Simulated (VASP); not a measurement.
Here is the system:

```xyz
4
Lattice="2.0151 -3.4903 0.0000 2.0151 3.4903 0.0000 0.0000 0.0000 5.5285" Properties=species:S:1:pos:R:3 pbc="T T T"
Mn     0.0000     0.0000     2.7642
Mn     0.0000     0.0000     0.0000
Sb     2.0151     1.1634     1.3821
Sb     2.0151    -1.1634     4.1464
```
Starting moments (μB, in the order of the record's atoms Mn Mn Sb Sb): 3.3 3.3 -0.1 -0.1.

Method: revTPSS meta-GGA, VASP's PBE PAW potentials (set 64) (plane waves; VASP). Numerical set-up: 520 eV cut-off, 10×10×6 Γ-centred mesh, tetrahedra with Blöchl corrections, potentials Mn_pv Sb.

The cores are frozen, which limits the accuracy of field gradients.

Give the principal components of the electric field gradient (V/Å²) and the asymmetry η at each nucleus.

```csv
atom,Vxx,Vyy,Vzz,η
Mn1,25.0,25.0,-50.0,0.00
Mn2,25.0,25.0,-50.0,0.00
Sb3,-27.3,-27.3,54.5,0.00
Sb4,-27.3,-27.3,54.5,0.00
```

The compound is MnSb in the NiAs type structure. It was relaxed first, which changed the volume by -9 %.
